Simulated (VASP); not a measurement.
Calculation: PBE GGA with D3 dispersion (Becke-Johnson damping), VASP's PBE PAW potentials (set 64) (plane waves; VASP 6.6.1).

VASP input:

### KPOINTS
```
K-points
0
gamma
4 4 1
```

**INCAR**
```
SYSTEM=Ir slab of C/Ir
PREC=Normal; ENCUT=450; LREAL=Auto
LASPH=.TRUE.; SYMPREC=1E-4
EDIFF=1E-6; NELM=100; NELMIN=4
ALGO=Normal; LMAXMIX=6
ISMEAR=1; SIGMA=0.1
GGA=PE; IVDW=12
LWAVE=.FALSE.; LCHARG=.FALSE.; LORBIT=11
LVHAR=.TRUE.
DIPOL=0.5 0.5 0.5
LDIPOL=.TRUE.; IDIPOL=3
```

### POSCAR
```
Ir slab of C/Ir
1
    7.3799990000     0.0000000000     0.0000000000
   -3.6900000000     6.3912670000     0.0000000000
    0.0000000000     0.0000000000    21.6510750000
Ir
28
Direct
  1.0000000000   1.0000000000   0.3504294212
  0.2380950000   0.0476190000   0.4499791410
  0.1904760000   0.2380950000   0.5500208590
  1.0000000000   0.0000000000   0.6495705788
  0.1428570000   0.4285710000   0.3504294212
  0.3809520000   0.4761900000   0.4499791410
  0.3333330000   0.6666670000   0.5500208590
  0.1428570000   0.4285710000   0.6495705788
  0.2857140000   0.8571430000   0.3504294212
  0.5238100000   0.9047620000   0.4499791410
  0.4761900000   0.0952380000   0.5500208590
  0.2857140000   0.8571430000   0.6495705788
  0.4285710000   0.2857140000   0.3504294212
  0.6666670000   0.3333330000   0.4499791410
  0.6190480000   0.5238100000   0.5500208590
  0.4285710000   0.2857140000   0.6495705788
  0.5714290000   0.7142860000   0.3504294212
  0.8095240000   0.7619050000   0.4499791410
  0.7619050000   0.9523810000   0.5500208590
  0.5714290000   0.7142860000   0.6495705788
  0.7142860000   0.1428570000   0.3504294212
  0.9523810000   0.1904760000   0.4499791410
  0.9047620000   0.3809520000   0.5500208590
  0.7142860000   0.1428570000   0.6495705788
  0.8571430000   0.5714290000   0.3504294212
  0.0952380000   0.6190480000   0.4499791410
  0.0476190000   0.8095240000   0.5500208590
  0.8571430000   0.5714290000   0.6495705788
```

POTCAR, in this order: Ir (PBE.64 set). Program: vasp_std. Read from the step before: WAVECAR.

### Question
What will the output report for the number of irreducible k-points (NKPTS), largest plane-wave count, number of space-group operations, FFT grid (NGX, NGY, NGZ)?

### Answer

The number of irreducible k-points (NKPTS) comes out as 4. The largest plane-wave count is 22148. The number of space-group operations comes out as 6. The FFT grid (NGX, NGY, NGZ) is 40 × 40 × 112.

The cell is a thin slab with vacuum, built from Ir (fcc).
